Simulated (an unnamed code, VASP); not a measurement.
# Cross-check of Ir (Ir wire along [110], 4 atoms a period) between VASP and the unnamed code

One calculation is typed for both programs; each brings its own data sets. How far apart do they land? Of the first pair: The structure shown is the end of the unnamed-code relaxation below.

Program: the unnamed code. Level of theory: plane waves, with VASP 6.6.1 beside it; PBE. Results are calculated unless marked as measured.

## 1. The starting structure

The cell holds 4 atoms: 4 Ir. Its edges and angles: a = 8.735 Å, b = 10.905 Å, c = 2.531 Å, α = 90.0°, β = 90.0°, γ = 90.0°. Vacuum lies along a and b. The structure's axis is c.

## 2. The unnamed code: relaxation, PBE

The unnamed code runs on its default PAW (the set named soft_2) files.

This run makes the geometry at which the two programs are then compared.

File input.yaml:

```yaml
crystal:
  lattice:
    - [8.735, 0.0, 0.0]
    - [0.0, 10.905, 0.0]
    - [0.0, 0.0, 2.7365032432]
  atoms:
    - { symbol: Ir, position: [0.389238695, 0.437253702, 0.0], spin: 0.8 }
    - { symbol: Ir, position: [0.610761305, 0.311783586, 0.5], spin: 0.8 }
    - { symbol: Ir, position: [0.610761305, 0.562723819, 0.5], spin: 0.8 }
    - { symbol: Ir, position: [0.389238695, 0.688193935, 0.0], spin: 0.8 }
magnetization:
  spin_polarized: true
kpoints:
  mp_grid: { grid: [1, 1, 30] }
scf:
  occupations: { method: fermi_dirac, width: 0.05 }
hamiltonian:
  xc: pbe
relax:
  cell: { fix: [a, b, alpha, beta, gamma] }
  max_steps: 60
```

Started as:

```
> dft run input.yaml --threads 4 --pin off --max-ram 16384MiB --backend cpu --events-out ev --progress --plain --runs-dir out
```

Numbers of over 12 decimals in the logs are rounded to 6 here.

Log:

```text
Engine: dft, aarch64-unknown-linux-gnu
Pseudopotentials: kind: paw
Pseudopotential: Ir, paw, valence charge 17, recommended cutoff 420 eV (normal), Ir.paw
Functional definition: PBE
  parameter kappa = 0.804
  parameter beta = 0.066725
  exchange = pbe_x(kappa = kappa, mu = beta*pi^2/3)
  correlation = pbe_c(beta = beta)
Crystal: 4 atoms, lattice volume = 260.666 Å³
Basis set: ecut = 420 eV, 5109 PW (Γ), exchange–correlation on 120×150×40 points (8 copies of the dense FFT grid, shifted against one another)
Bands: 43, of which v1, the nominal top of the filled ones, is band 34 counted from 1 (33 counted from 0)
Symmetry: 4 space group operations
Space group: P21/m (ITA 11), of the structure as read, at distance tolerance 6.4e-5 Å
Magnetic group: BNS 11.50 (UNI 57), of the structure as read, at distance tolerance 6.4e-5 Å
k-points: 16 of 30
Non-local potential: Ir, projectors of the file, l = 0: 3, l = 1: 2, l = 2: 2, l = 3: 1
PAW form: soft (Blöchl's): semilocal exchange-correlation on the pseudo side does not see the compensation charge
PAW one-centre angular grid: Ir, 590 points (default); XC on 64 Gauss nodes
Initial density: superposition of atomic densities (neutral atoms: chi_scale 0, normalization atom)
Starting moments: Σ|m| = 3.2 μB on 4 of 4 sites
Initial wavefunctions: pseudopotential atomic-orbital guess
Functional: x = pbe(κ = 0.804, μ = 0.219515), c = pbe(β = 0.066725)
SCF iter   1: F=—  HF=-47731.168938 eV  |F-HF|=—  |Δ(HF+E_count)|=         —  Δρ=1.36e-2 (↑1.21e-2 ↓1.36e-2)  dr2=3.81e0  dr2_m=6.98e-2  M=2.810 μB ∫|m|=2.818 μB  β_m=0.30  ethr=3.10e-3  ⟨swp⟩=7.9  Hψ=5823  notcnv=0  defer=3
Mixer restart at iter 1: flushing history
preconditioner: auto → LDOS  [metal: Δε(μ)=0.023 eV  Ē_g=4.944 eV  σ=0.050 eV  W_gap=0.12  n_scr=32 (ndim 8)  ℏωp=13.8 eV  f_vac=0.579  D(μ)=9.02/eV (n_scr^D=68)]
spin=Collinear: LDOS preconditioning applied to the charge; magnetization (m = ρ↑ − ρ↓) channel mixes plain (no charge-response kernel on spin).
SCF iter   2: F=—  HF=-47731.084859 eV  |F-HF|=—  |Δ(HF+E_count)|=   8.41e-2  Δρ=8.20e-3 (↑7.73e-3 ↓8.20e-3)  dr2=6.81e-1  dr2_m=4.51e-2  M=2.799 μB ∫|m|=2.812 μB  β_m=0.39  ethr=3.10e-3  ⟨swp⟩=2.0  Hψ=2453  notcnv=0  defer=26
SCF iter   3: F=—  HF=-47731.476914 eV  |F-HF|=—  |Δ(HF+E_count)|=   3.92e-1  Δρ=4.27e-3 (↑4.27e-3 ↓4.11e-3)  dr2=7.76e-2  dr2_m=1.58e-2  M=2.761 μB ∫|m|=2.791 μB  β_m=0.60  ethr=1.00e-3  ⟨swp⟩=2.2  Hψ=2122  notcnv=0  defer=26
SCF iter   4: F=—  HF=-47731.668107 eV  |F-HF|=—  |Δ(HF+E_count)|=         —  Δρ=2.32e-3 (↑2.32e-3 ↓2.31e-3)  dr2=7.50e-3  dr2_m=1.04e-2  M=2.451 μB ∫|m|=2.504 μB  β_m=0.60  ethr=1.14e-4  ⟨swp⟩=2.5  Hψ=2340  notcnv=0  defer=27
SCF iter   5: F=—  HF=-47731.674383 eV  |F-HF|=—  |Δ(HF+E_count)|=   6.28e-3  Δρ=1.28e-3 (↑1.24e-3 ↓1.28e-3)  dr2=1.04e-3  dr2_m=3.34e-3  M=2.395 μB ∫|m|=2.451 μB  β_m=0.80  ethr=1.10e-5  ⟨swp⟩=2.5  Hψ=2348  notcnv=0  defer=27
SCF iter   6: F=—  HF=-47731.676631 eV  |F-HF|=—  |Δ(HF+E_count)|=   2.25e-3  Δρ=3.91e-4 (↑3.79e-4 ↓3.91e-4)  dr2=6.20e-4  dr2_m=2.76e-4  M=2.304 μB ∫|m|=2.358 μB  β_m=0.74  ethr=1.52e-6  ⟨swp⟩=2.2  Hψ=2733  notcnv=0  defer=27
SCF iter   7: F=—  HF=-47731.676590 eV  |F-HF|=—  |Δ(HF+E_count)|=   4.05e-5  Δρ=1.88e-4 (↑1.88e-4 ↓1.86e-4)  dr2=7.62e-5  dr2_m=7.06e-5  M=2.284 μB ∫|m|=2.337 μB  β_m=0.87  ethr=9.11e-7  ⟨swp⟩=2.4  Hψ=2345  notcnv=0  defer=27
SCF iter   8: F=—  HF=-47731.676648 eV  |F-HF|=—  |Δ(HF+E_count)|=   5.79e-5  Δρ=6.06e-5 (↑6.06e-5 ↓5.75e-5)  dr2=2.99e-5  dr2_m=4.53e-6  M=2.263 μB ∫|m|=2.313 μB  β_m=0.84  ethr=1.12e-7  ⟨swp⟩=2.4  Hψ=2724  notcnv=0  defer=27
SCF iter   9: F=—  HF=-47731.676652 eV  |F-HF|=—  |Δ(HF+E_count)|=   3.46e-6  Δρ=2.62e-5 (↑2.62e-5 ↓2.54e-5)  dr2=3.47e-6  dr2_m=1.11e-6  M=2.257 μB ∫|m|=2.307 μB  β_m=0.86  ethr=4.39e-8  ⟨swp⟩=2.3  Hψ=2293  notcnv=0  defer=27
SCF iter  10: F=—  HF=-47731.676653 eV  |F-HF|=—  |Δ(HF+E_count)|=   1.85e-6  Δρ=1.29e-5 (↑1.29e-5 ↓1.21e-5)  dr2=2.96e-7  dr2_m=2.78e-7  M=2.255 μB ∫|m|=2.305 μB  β_m=0.87  ethr=5.10e-9  ⟨swp⟩=2.0  Hψ=2037  notcnv=0  defer=27
SCF iter  11: F=—  HF=-47731.676654 eV  |F-HF|=—  |Δ(HF+E_count)|=   3.27e-7  Δρ=4.74e-6 (↑4.74e-6 ↓4.28e-6)  dr2=6.98e-8  dr2_m=3.96e-8  M=2.254 μB ∫|m|=2.304 μB  β_m=0.93  ethr=4.35e-10  ⟨swp⟩=2.5  Hψ=2972  notcnv=0  defer=27
SCF iter  12: F=—  HF=-47731.676654 eV  |F-HF|=—  |Δ(HF+E_count)|=   6.95e-8  Δρ=1.97e-6 (↑1.97e-6 ↓1.66e-6)  dr2=4.67e-8  dr2_m=3.89e-9  M=2.254 μB ∫|m|=2.304 μB  β_m=0.78  ethr=1.03e-10  ⟨swp⟩=2.8  Hψ=2782  notcnv=0  defer=27
SCF iter  13: F=-47731.676654 eV  HF=-47731.676654 eV  |F-HF|=2.60e-9  |Δ(HF+E_count)|=   8.70e-9  Δρ=1.03e-6 (↑7.50e-7 ↓1.03e-6)  dr2=5.01e-9  dr2_m=1.13e-9  M=2.254 μB ∫|m|=2.304 μB  ethr=6.86e-11  ⟨swp⟩=2.1  Hψ=4346  notcnv=0
SCF 1 converged in 13 iterations: F = -47731.676654 eV  dr2 = 5.01e-9
[...]
SCF iter  13: F=-47732.912738 eV  HF=-47732.912738 eV  |F-HF|=1.46e-11  |Δ(HF+E_count)|=  1.02e-10  Δρ=3.51e-8 (↑2.93e-8 ↓3.51e-8)  dr2=1.10e-11  dr2_m=7.99e-13  M=1.522 μB ∫|m|=1.544 μB  ethr=1.00e-12  ⟨swp⟩=4.0  Hψ=5055  notcnv=0
SCF 19 converged in 13 iterations: F = -47732.912738 eV  dr2 = 1.10e-11
relax step  19: F+E_penalty+E_count = -47732.91273757 eV  Δ(F+E_penalty+E_count) = -7.895e-5 eV  max|allowed force component| = 2.668e-2 eV/Å  Δτ_max = 0.0585 Å  P = -0.084 GPa  Ω = 241.128 Å³  energy of the carried Pulay correction = +1.952e-3 eV  fix = [a, b, alpha, beta, gamma]  reactions: a -0.149, b -0.068 GPa; gamma -0.034 GPa/rad  (13 SCF iters, accepted)
[...]
relax step  20: F+E_penalty+E_count = -47732.91281315 eV  Δ(F+E_penalty+E_count) = -7.558e-5 eV  max|allowed force component| = 6.027e-3 eV/Å  Δτ_max = 0.0048 Å  P = -0.028 GPa  Ω = 241.128 Å³  energy of the carried Pulay correction = +1.952e-3 eV  fix = [a, b, alpha, beta, gamma]  reactions: a -0.093, b +0.002 GPa; gamma -0.016 GPa/rad  (7 SCF iters, dr2 threshold 4.45e-8 eV, accepted)
[...]
relax step  21: F+E_penalty+E_count = -47732.90914194 eV  Δ(F+E_penalty+E_count) = +3.671e-3 eV  max|allowed force component| = 6.125e-3 eV/Å  Δτ_max = 0.0000 Å  P = -0.017 GPa  Ω = 241.128 Å³  fix = [a, b, alpha, beta, gamma]  reactions: a -0.085, b +0.009 GPa; gamma -0.014 GPa/rad  stress off target by 2.54e-2 GPa on what of the cell is left free  SCF on the basis re-selected at this cell (its energy is not comparable with the rows above)  (9 SCF iters)
basis re-selected at this cell: Δ(F+E_penalty+E_count) = +3.671e-3 eV, ΔP = +0.011 GPa vs the last step (what re-selecting the basis moved, of the pressure what is left beyond the Pulay correction that the steps carried, after the strain that the cell walked since its last selection, with what the two solves' SCF thresholds leave and, on support functions, any second-order correction that the steps lacked; it is no measure of the basis error at this ecutwfc). The dense FFT grid was sized anew with the basis: this SCF ran on 60×75×18 points, the steps before it on 60×75×20, so part of this shift can come from that change (see relax.cell in the input reference). [rest of the remark cut]
SCF converged after 9 iterations
Magnetization: 1.5256 μB (34.7628 up, 33.2372 down)
Absolute magnetization: 1.5475 μB (∫|ρ↑−ρ↓|, with the PAW one-centre terms)
Spin contamination: 0.0165 ħ² per cell (⟨S²⟩ above its minimum at these occupations)
Per-site moments (μB) at R_I (Å): [(0.336874, 1.034641), (0.286112, 1.034641), (0.336874, 1.034641), (0.286112, 1.034641)]
Free energy (F): -47732.909142 eV
Harris-Foulkes:  -47732.909142 eV  (|F-HF|=2.91e-11)
Internal energy: -47732.849795 eV  (E = F + TS)
E sigma→0 (E₀):  -47732.879468 eV
Entropy (-TS):   -0.059347 eV (-14.837 meV/atom)
Fermi energy:    2.129970 eV
--- Per-component energies (eV) ---
  E_band       = -1873.656155
  E_kinetic    = 2485.011446
  E_local      = -27117.608377  (includes V_loc(G=0)·N_el)
  E_nonlocal   = 298.762921
  E_hartree    = 12289.069320
  E_xc         = -1062.298732
  E_vxc        = -1186.909380  (∫ρ·V_xc dr)
  E_paw        = -36895.992645  (= ΣΔE_a)
  E_vpaw       = -931.051936  (= ΣTr[D̂ρ^β])
  E_aug_tail   = 0.000254  (compensation charges beyond the density's cutoff)
  E_ewald      = 2270.206018
  E_smearing   = -0.059347  (= −TS)
  E_closure    = 0.000000  (closes the sum)
  Σ components = -47732.909142   (vs F -47732.909142, Δ=0.00e0)
--- Forces (eV/Å), atoms counted from 1 ---
  atom   1  Ir     0.00036349     0.00172974     0.00000000
  atom   2  Ir    -0.00432190     0.00612457     0.00000000
  atom   3  Ir    -0.00036349    -0.00172974     0.00000000
  atom   4  Ir     0.00432190    -0.00612457     0.00000000
  max |Σ_I F_I| component: 0.00e0 eV/Å
--- Stress (GPa, compression-positive) ---
       -0.085374       0.013798       0.000000
        0.013798       0.008801       0.000000
        0.000000       0.000000       0.025411
  P = ⅓ Tr σ = -0.0171 GPa (-0.171 kbar)
--- Relaxed structure (20 steps of the walk, 18 accepted, 1 SCFs on fresh bases) ---
  F+E_penalty+E_count = -47732.90914194 eV   max|allowed force component| = 6.125e-3 eV/Å   (the final SCF, on the basis selected at the relaxed cell)
  cell:  # Å, volume = 241.1276 Å³
    - [8.735, 0, 0.0]
    - [0, 10.905, 0.0]
    - [0.0, 0.0, 2.531385]
  atoms:
    - { symbol: Ir, position: [0.414421, 0.415066, 0.0] }
    - { symbol: Ir, position: [0.672076, 0.365588, 0.5] }
    - { symbol: Ir, position: [0.585579, 0.584911, 0.5] }
    - { symbol: Ir, position: [0.327924, 0.634390, 0.0] }
```

Wall time 4.5 min (4 threads of Arm Neoverse N1, shared host); peak memory 0.74 GiB.

In the SCF lines HF is the Harris–Foulkes energy and dr2 the Hartree energy of the density residual, in eV; the loop may stop once dr2 is under the threshold and the program's other checks hold. Hψ counts applications of the Hamiltonian.

(Part 1 of 2 ends here.)

[Lines on the potential files, build, host, timing and source positions are cut from VASP's logs without a mark.]

[Logs are printed without paths, hosts, clocks, repeated set-up lines and the standing remarks that a program may print on its own settings, such as how far it seeks lower states.]

[Hosts, paths, dates, database ids (printed as entryN), source tags and the programs' standing remarks are cut or masked in the printed files.]

[VASP runs that did not converge can be left out without a line of their own.]
